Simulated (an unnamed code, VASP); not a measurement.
## TiO2: VASP beside the unnamed code

Wanted: the spread between two codes on one cell, functional and k mesh. Of the first pair: The structure shown is the start of the unnamed-code relaxation below; VASP solves that cell, so the two are compared at the walk's first step.

Program: the unnamed code. Level of theory: plane waves, with VASP 6.6.1 beside it; PBEsol. Results are calculated unless marked as measured.

**1. Starting point**

The cell holds 3 atoms: 1 Ti and 2 O. Its edges and angles: a = 2.828 Å, b = 2.828 Å, c = 28.557 Å, α = 90.0°, β = 90.0°, γ = 120.0°. Vacuum lies along c. The height across the vacuum is the one that the program set for its solve, not the one typed.

**2. The unnamed code: relaxation, PBEsol**

The unnamed code runs on its default PAW (the set named soft_2) files.

The two programs are compared at the cell with which this relaxation starts, whose forces are those of its first step.

Input file input.yaml:

```yaml
crystal:
  lattice:
    - [2.828, 0.0, 0.0]
    - [-1.414, 2.4491198419, 0.0]
    - [0.0, 0.0, 18.3786875933]
  atoms:
    - { symbol: Ti, position: [0.0, 0.0, 0.5] }
    - { symbol: O, position: [0.3333333333, 0.6666666667, 0.564713206] }
    - { symbol: O, position: [0.6666666667, 0.3333333333, 0.435286794] }
  periodic: [true, true, false]
kpoints:
  mp_grid: { grid: [9, 9, 1] }
hamiltonian:
  xc: pbesol
scf:
  occupations: { method: fermi_dirac, width: 0.02 }
relax:
  f_tol: 0.01
  max_steps: 80
  cell: {}
output:
  write_density: true
  write_potential: true
  elf: true
  volumetric_format: npy
```

On the command line:

```
$ dft run input.yaml --threads 4 --pin off --max-ram 14745MiB --backend cpu --events-out ev --progress --plain --runs-dir out
```

Numbers of over 12 decimals in the logs are rounded to 6 here.

What it wrote:

```text
Warning: crystal.periodic: the lattice vector that does not repeat stood 0.000° off the slab's normal, 18.379 Å along it as the deck builds it. The run solves the slab on a vector along the normal, 28.557 Å long, with every atom where it was (on the deck's vector they left 16.00 Å outside them, and the widest stretch free of ions among them is 1.19 Å). A fractional position that the run reports is one of the run's ce [...]
crystal.periodic: the lattice vector that does not repeat stood 0.000° off the slab's normal, 18.379 Å along it as the deck builds it. The run solves the slab on a vector along the normal, 28.557 Å long, with every atom where it was (on the deck's vector they left 16.00 Å outside them, and the widest stretch free of ions among them is 1.19 Å). A fractional position that the run reports is one of the run's cell, which [...]
Engine: dft, aarch64-unknown-linux-gnu
Pseudopotentials: kind: paw
Pseudopotential: Ti, paw, valence charge 12, recommended cutoff 420 eV (normal), Ti.paw
Pseudopotential: O, paw, valence charge 6, recommended cutoff 420 eV (normal), O.paw
Functional definition: PBEsol
  exchange = pbesol_x
  correlation = pbesol_c
Crystal: 3 atoms, lattice volume = 197.792 Å³
Basis set: ecut = 420 eV, 3911 PW (Γ), exchange–correlation on 40×40×384 points (8 copies of the dense FFT grid, shifted against one another)
Bands: 16, of which v1, the nominal top of the filled ones, is band 12 counted from 1 (11 counted from 0)
Symmetry: 12 space group operations
Space group: P-3m1 (ITA 164), of the structure as read, at distance tolerance 5.8e-5 Å
k-points: 12 of 81
Non-local potential: Ti, projectors of the file, l = 0: 3, l = 1: 2, l = 2: 3, l = 3: 1
Non-local potential: O, projectors of the file, l = 0: 2, l = 1: 2, l = 2: 1
PAW form: soft (Blöchl's): semilocal exchange-correlation on the pseudo side does not see the compensation charge
PAW frozen core: Ti, regenerated for the run's functional, and the local potential with it (the file was generated under x = pbe(κ = 0.804, μ = 0.219515), c = pbe(β = 0.066725))
PAW frozen core: O, regenerated for the run's functional, and the local potential with it (the file was generated under x = pbe(κ = 0.804, μ = 0.219515), c = pbe(β = 0.066725))
PAW one-centre angular grid: Ti, 590 points (default); XC on 64 Gauss nodes
PAW one-centre angular grid: O, 110 points (default); XC on 64 Gauss nodes
Initial density: superposition of atomic densities (neutral atoms: chi_scale 0, normalization atom), corrected by the library's trained network
Initial wavefunctions: pseudopotential atomic-orbital guess
Functional: x = pbesol(κ = 0.804, μ = 0.123457), c = pbesol(β = 0.046)
SCF iter   1: F=—  HF=-3598.608527 eV  |F-HF|=—  |Δ(HF+E_count)|=         —  Δρ=1.03e-2  dr2=2.44e-1  ethr=1.77e-3  ⟨swp⟩=13.2  Hψ=1700  notcnv=0
[...]
SCF iter   4: F=-3599.412555 eV  HF=-3599.412555 eV  |F-HF|=1.15e-7  |Δ(HF+E_count)|=   6.31e-7  Δρ=1.32e-5  dr2=1.97e-7  ethr=1.25e-9  ⟨swp⟩=14.0  Hψ=2130  notcnv=0
SCF 6 converged in 4 iterations: F = -3599.412555 eV  dr2 = 1.97e-7
relax step   6: F+E_penalty+E_count = -3599.41255508 eV  Δ(F+E_penalty+E_count) = -3.041e-5 eV  max|allowed force component| = 5.320e-3 eV/Å  Δτ_max = 0.0028 Å  P = +0.076 N/m  Ω = 216.153 Å³  energy of the carried Pulay correction = -7.817e-4 eV  fix = [c, alpha, beta]  reactions: c +0.000 N/m  (4 SCF iters, dr2 threshold 3.00e-7 eV, accepted)
[...]
relax step   7: F+E_penalty+E_count = -3599.41243016 eV  Δ(F+E_penalty+E_count) = +1.249e-4 eV  max|allowed force component| = 3.634e-4 eV/Å  Δτ_max = 0.0008 Å  P = -0.004 N/m  Ω = 216.343 Å³  energy of the carried Pulay correction = -9.266e-4 eV  fix = [c, alpha, beta]  reactions: c -0.000 N/m  (5 SCF iters, dr2 threshold 9.52e-9 eV, accepted)
[...]
relax step   8: F+E_penalty+E_count = -3599.41333448 eV  Δ(F+E_penalty+E_count) = -9.043e-4 eV  max|allowed force component| = 3.152e-4 eV/Å  Δτ_max = 0.0000 Å  P = +0.004 N/m  Ω = 216.343 Å³  fix = [c, alpha, beta]  reactions: c +0.000 N/m  stress off target by 4.48e-3 N/m on what of the cell is left free  SCF on the basis re-selected at this cell (its energy is not comparable with the rows above)  (7 SCF iters)
basis re-selected at this cell: Δ(F+E_penalty+E_count) = -9.043e-4 eV, ΔP = +0.008 N/m vs the last step (what re-selecting the basis moved, of the pressure what is left beyond the Pulay correction that the steps carried, after the strain that the cell walked since its last selection, with what the two solves' SCF thresholds leave and, on support functions, any second-order correction that the steps lacked; it is no m [...]
WARN: The output density's exchange-correlation potential varies sharply where the density is thin. Do not read a vacuum level from v_tot or v_xc, or from such a field of the output density. On a cell that repeats whose density bears no net charge and no dipole along the vacuum's axis use v_es (v_loc + v_h of the components); under efield.dipole_correction with no amplitude use v_es + v_field, which holds any externa [...]
SCF converged after 7 iterations
Free energy (F): -3599.413334 eV
Harris-Foulkes:  -3599.413334 eV  (|F-HF|=2.98e-10)
Internal energy: -3599.413334 eV  (E = F + TS)
E sigma→0 (E₀):  -3599.413334 eV
Fermi energy:    -6.962651 eV
--- Per-component energies (eV) ---
  E_band       = -597.919995
  E_kinetic    = 622.357914
  E_local      = -44112.090009  (includes V_loc(G=0)·N_el)
  E_nonlocal   = 100.308734
  E_hartree    = 21669.472361
  E_xc         = -243.530896
  E_vxc        = -309.929041  (∫ρ·V_xc dr)
  E_paw        = -1324.356415  (= ΣΔE_a)
  E_vpaw       = -237.517441  (= ΣTr[D̂ρ^β])
  E_aug_tail   = 0.005116  (compensation charges beyond the density's cutoff)
  E_ewald      = 19688.209900
  E_core_change = 0.209960  (= ΣΔE_core)
  E_smearing   = -0.000000  (= −TS)
  E_closure    = 0.000000  (closes the sum)
  Σ components = -3599.413334   (vs F -3599.413334, Δ=0.00e0)
--- Forces (eV/Å), atoms counted from 1 ---
  atom   1  Ti     0.00000000     0.00000000     0.00000000
  atom   2  O     -0.00000000    -0.00000000    -0.00031523
  atom   3  O      0.00000000     0.00000000     0.00031523
  max |Σ_I F_I| component: 0.00e0 eV/Å
--- 2D stress c σ (N/m, compression-positive) ---
        0.004477       0.000000       0.000000
        0.000000       0.004477      -0.000000
        0.000000      -0.000000       0.000000
  P = ½ c Tr σ = 0.0045 N/m
--- Band table (eV; the first three rows and the last of 12) ---
  k-point 0: bands = [... 8 lower, -12.0776, -9.0476, -8.5118, -8.5118, -5.5692, -5.5692, -3.7660, -1.1846]
  k-point 1: bands = [... 8 lower, -11.9454, -9.1595, -8.7836, -8.7590, -5.4064, -5.2733, -3.8156, -1.6099]
  k-point 2: bands = [... 8 lower, -11.5184, -10.2720, -9.2637, -8.4146, -5.2052, -4.7634, -3.9863, -2.1304]
  k-point 11: bands = [... 8 lower, -11.1873, -9.8376, -9.8376, -9.4378, -5.3326, -4.2193, -4.2193, -1.7610]
--- Relaxed structure (6 steps of the walk, 6 accepted, 2 SCFs on fresh bases) ---
  F+E_penalty+E_count = -3599.41333448 eV   max|allowed force component| = 3.152e-4 eV/Å   (the final SCF, on the basis selected at the relaxed cell)
  cell:  # Å, volume = 216.3433 Å³
    - [2.957653, 0.0, 0]
    - [-1.478826, 2.561403, 0]
    - [0, 0, 28.557375]
  atoms:
    - { symbol: Ti, position: [0, 0, 0.321785] }
    - { symbol: O, position: [0.333333, 0.666667, 0.355425] }
    - { symbol: O, position: [0.666667, 0.333333, 0.288146] }
```

It took 7.2 s on 4 threads of Arm Neoverse V1, shared host; peak memory 0.49 GiB.

**3. VASP: single point, PBEsol, start cell, pair 1**

The same cell, functional, mesh and smearing now go to VASP, with its own data sets.

Lines of VASP's logs that name or quote its potential files are left out.

Input file INCAR:

```
SYSTEM = TiO2
PREC = Accurate
ENCUT = 520
EDIFF = 1E-06
NELM = 120
ISMEAR = -1
SIGMA = 0.02
LREAL = .FALSE.
ALGO = Normal
GGA = PS
NBANDS = 18
LASPH = .TRUE.
LORBIT = 11
LWAVE = .FALSE.
LCHARG = .FALSE.
ISIF = 2
LDIPOL = .TRUE.
IDIPOL = 3
DIPOL = 0.5 0.5 0.322
LVHAR = .TRUE.
GGA_COMPAT = .FALSE.
EFERMI = MIDGAP
NELMDL = -8
```

Input file POSCAR:

```
TiO2
1.0
    2.8280000000      0.0000000000      0.0000000000
   -1.4140000000      2.4491200000      0.0000000000
    0.0000000000      0.0000000000     28.5573750000
Ti O
1 2
Direct
    0.0000000000      0.0000000000      0.3217853182
    0.3333333333      0.6666666667      0.3634328436
    0.6666666667      0.3333333333      0.2801377928
```

Input file KPOINTS:

```
Automatic mesh
0
Gamma
9 9 1
0 0 0
```

PAW data sets: Ti_sv and O (PBE family, release 64).

On the command line:

```
$ mpirun -np 1 vasp_std
```

What it wrote:

```text
[banner, memory and clock lines left out]
running    1 mpi-ranks, on    1 nodes
 distrk:  each k-point on    1 cores,    1 groups
 distr:  one band on    1 cores,    1 groups

 POSCAR found type information on POSCAR TiO
 POSCAR found :  2 types and       3 ions
|                                                                             |
|               ----> ADVICE to this user running VASP <----                  |
|                                                                             |
|     You enforced a specific xc type in the INCAR file but a different       |
|     [... a line on the potential file left out ...]
|     I HOPE YOU KNOW WHAT YOU ARE DOING!                                     |
|                                                                             |

 LDA part: xc-table for (Slater+PW92), standard interpolation
 POSCAR, INCAR and KPOINTS ok, starting setup
 FFT: planning ... GRIDC
 FFT: planning ... GRID_SOFT
 FFT: planning ... GRID
 WAVECAR not read
 entering main loop
       N       E                     dE             d eps       ncg     rms          rms(c)
DAV:   1     0.227425133124E+03    0.22743E+03   -0.11969E+04   528   0.108E+03
DAV:   2     0.101895068547E+01   -0.22641E+03   -0.21917E+03   574   0.304E+02
DAV:   3    -0.326182352691E+02   -0.33637E+02   -0.33500E+02   662   0.118E+02
DAV:   4    -0.338643341072E+02   -0.12461E+01   -0.12437E+01   614   0.218E+01
DAV:   5    -0.339311381404E+02   -0.66804E-01   -0.66757E-01   656   0.373E+00
DAV:   6    -0.339326881851E+02   -0.15500E-02   -0.15500E-02   608   0.506E-01
DAV:   7    -0.339327165488E+02   -0.28364E-04   -0.28364E-04   640   0.713E-02
DAV:   8    -0.339327168489E+02   -0.30008E-06   -0.29996E-06   624   0.766E-03    0.204E+01
DAV:   9    -0.287605579392E+02    0.51722E+01   -0.54815E+01   556   0.775E+01    0.135E+01
DAV:  10    -0.274084586382E+02    0.13521E+01   -0.25726E+01   566   0.458E+01    0.809E+00
DAV:  11    -0.271194551062E+02    0.28900E+00   -0.62418E+00   460   0.288E+01    0.519E+00
DAV:  12    -0.268265418100E+02    0.29291E+00   -0.13119E+00   486   0.117E+01    0.943E-01
DAV:  13    -0.268414285217E+02   -0.14887E-01   -0.52701E-02   520   0.229E+00    0.140E+00
DAV:  14    -0.268212375913E+02    0.20191E-01   -0.83076E-02   482   0.333E+00    0.738E-02
[...]
DAV:  20    -0.268215011175E+02   -0.33687E-04   -0.12984E-05   534   0.314E-02    0.627E-03
DAV:  21    -0.268215843277E+02   -0.83210E-04   -0.59322E-06   470   0.117E-02    0.528E-03
DAV:  22    -0.268216095239E+02   -0.25196E-04   -0.22639E-06   474   0.143E-02    0.228E-03
DAV:  23    -0.268216298964E+02   -0.20372E-04   -0.12103E-06   460   0.791E-03    0.692E-04
DAV:  24    -0.268216363715E+02   -0.64751E-05   -0.24806E-07   390   0.257E-03    0.513E-04
DAV:  25    -0.268216410776E+02   -0.47061E-05   -0.11338E-07   398   0.155E-03    0.324E-04
DAV:  26    -0.268216428406E+02   -0.17630E-05   -0.33592E-08   350   0.113E-03    0.197E-04
DAV:  27    -0.268216434843E+02   -0.64366E-06   -0.68262E-09   278   0.766E-04
   1 F= -.26821643E+02 E0= -.26821643E+02  d E =-.662461E-20
```

(Part 1 of 2 ends here.)

[Lines on the potential files, build, host, timing and source positions are cut from VASP's logs without a mark.]

[Logs are printed without paths, hosts, clocks, repeated set-up lines and the standing remarks that a program may print on its own settings, such as how far it seeks lower states.]

[Hosts, paths, dates, database ids (printed as entryN), source tags and the programs' standing remarks are cut or masked in the printed files.]

[VASP runs that did not converge can be left out without a line of their own.]
